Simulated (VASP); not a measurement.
Enthalpies of HgTe started in several structure types, each of which keeps its space group, in meV/atom over the zinc blende form. These are PBEsol GGA, VASP's PBE PAW potentials (set 64) (plane waves; VASP 6.6.1) values and carry that method's errors.

Energy and stress use the plane-wave basis of the starting cell.

```csv
P (GPa),zinc blende,NiAs type,CsCl type
0,0,147,335
5,0,-57,80
10,0,-230,-144
20,0,-534,-538
30,0,-813,-888
45,0,-1198,-1367
```

Question: Which of these forms is stable at each pressure?

Answer: The zinc blende form is lowest at zero pressure; NiAs type takes over from zinc blende near 4 GPa; CsCl type takes over from NiAs type near 20 GPa (by linear interpolation, static lattice, among these forms alone).

Structures that changed their space group on the way, and pressures that one of them lacks, are left out. The cinnabar, rock salt and Cmcm forms that HgTe takes under pressure in experiment aren't among those compared, so this isn't its real sequence of phases; the NiAs type is hypothetical here.
